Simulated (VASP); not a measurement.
```xyz
2
Lattice="0.0000 3.2445 3.2445 3.2445 0.0000 3.2445 3.2445 3.2445 0.0000" Properties=species:S:1:pos:R:3 pbc="T T T"
Sn     0.0000     0.0000     0.0000
Sn     1.6222     1.6222     1.6222
```

Level of theory: revPBE GGA, VASP's PBE PAW potentials (set 64) (plane waves; VASP). Numerical set-up: 520 eV cut-off, 6×6×6 Γ-centred mesh, Gaussian smearing of 0.050 eV, potentials Sn_d.

Energy and stress use the plane-wave basis of the starting cell.

Task: The ions, cell shape and volume are relaxed. Predict the relaxed structure.

Result: 
```xyz
2
Lattice="0.0000 3.3553 3.3553 3.3553 0.0000 3.3553 3.3553 3.3553 0.0000" Properties=species:S:1:pos:R:3 pbc="T T T"
Sn     0.0000     0.0000     0.0000
Sn     1.6776     1.6776     1.6776
```
Space group Fd-3m (227), at a tolerance of 0.03 Å.

Task: How do energy and volume change from the first to the last step?

Result: The energy (σ→0) changes by -44.0 meV/atom and the volume by +10.6 %, in 3 ionic steps.

The compound is Sn in the diamond structure, grey tin, stable below 13 °C. This run relaxes it. Symmetry was kept, so distortions that lower it aren't found.
